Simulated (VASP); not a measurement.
TlGa:

```
CELL_PARAMETERS angstrom
0.00000 3.02488 3.02488
3.02488 0.00000 3.02488
3.02488 3.02488 0.00000
ATOMIC_POSITIONS crystal
Tl 0.00000 0.00000 0.00000
Ga 0.50000 0.50000 0.50000
```

The cell was built by a generator and needn't be a form met in nature.

* Program: VASP 6.6.1
* Task: relaxation of cell and atoms
* Functional: LDA
* Potentials or basis: VASP PAW LDA potentials, release 64 (Tl_d, Ga_d)
* Cutoff: 600 eV
* k mesh: 8 × 8 × 8
* Occupations: methfessel-paxton, width 0.2 eV
* Spin: no spin polarisation

At the start: pressure -4.8 GPa; volume 27.68 Å³/atom.

Problem. Where does the relaxation end?

Solution. Over 6 steps the energy falls by 68.9 meV/atom and the volume is 23.66 Å³/atom (-14.5 %); space group Fm-3m (No. 225, to 0.05 Å).

Step by step:
| step | energy change (eV) | largest force (eV/Å) | pressure (GPa) | volume (Å³) |
| --- | --- | --- | --- | --- |
| 1 | 0.0000 | 0.0000 | -4.76 | 55.35 |
| 2 | -0.1305 | 0.0000 | -1.37 | 49.02 |
| 3 | -0.1376 | 0.0000 | -0.15 | 47.56 |
| 4 | -0.1377 | 0.0000 | -0.05 | 47.38 |
| 5 | -0.1377 | 0.0000 | 0.08 | 47.23 |
| 6 | -0.1377 | 0.0000 | 0.03 | 47.32 |

Final structure:
```
Tl Ga
1.0
     0.00000    2.87079    2.87079
     2.87079    0.00000    2.87079
     2.87079    2.87079    0.00000
Tl Ga
1 1
Direct
  0.00000 0.00000 0.00000
  0.50000 0.50000 0.50000
```

Timing: the LDA cell relaxation behind this (2 atoms in its input) needed 52 s (wall time) on one MPI rank of Intel Xeon 6975P-C (Granite Rapids). Command: `mpirun -np 1 vasp_std > vasp.out`. The host was shared with other jobs, which can slow a run.
